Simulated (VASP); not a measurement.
A cell of Ge (diamond) near equilibrium:

```yaml
crystal:
  lattice:
    - [0.00000, 2.87431, 2.87431]
    - [2.87431, 0.00000, 2.87431]
    - [2.87431, 2.87431, 0.00000]
  atoms:
    - { symbol: Ge, position: [0.00000, 0.00000, 0.00000] }
    - { symbol: Ge, position: [0.25000, 0.25000, 0.25000] }
```

Method: PBE GGA, VASP's PBE PAW potentials (set 64) (plane waves; VASP 6.6.1).

| run | ΔE (meV/atom) | σxx | σyy | σzz | largest shear component, with its sign (GPa) | largest force (eV/Å) |
|---|---|---|---|---|---|---|
| as it is | 0.0 | 0.22 | 0.22 | 0.22 | 0.00 | 0.000 |
| after one change | 98.5 | 1.93 | 1.93 | 0.52 | -5.38 | 1.952 |
Stress is in GPa, positive when the cell is compressed.

Problem. Name the change that produced these shifts.
(A) biaxial strain of +2.0 % in the xy plane
(B) atom 1 (Ge) moved by 0.150 Å along y
(C) atom 2 (Ge) moved by 0.200 Å along z
(D) uniaxial strain of +1.0 % along z

Solution. C, atom 2 (Ge) moved by 0.200 Å along z

The compound is Ge in the diamond structure.
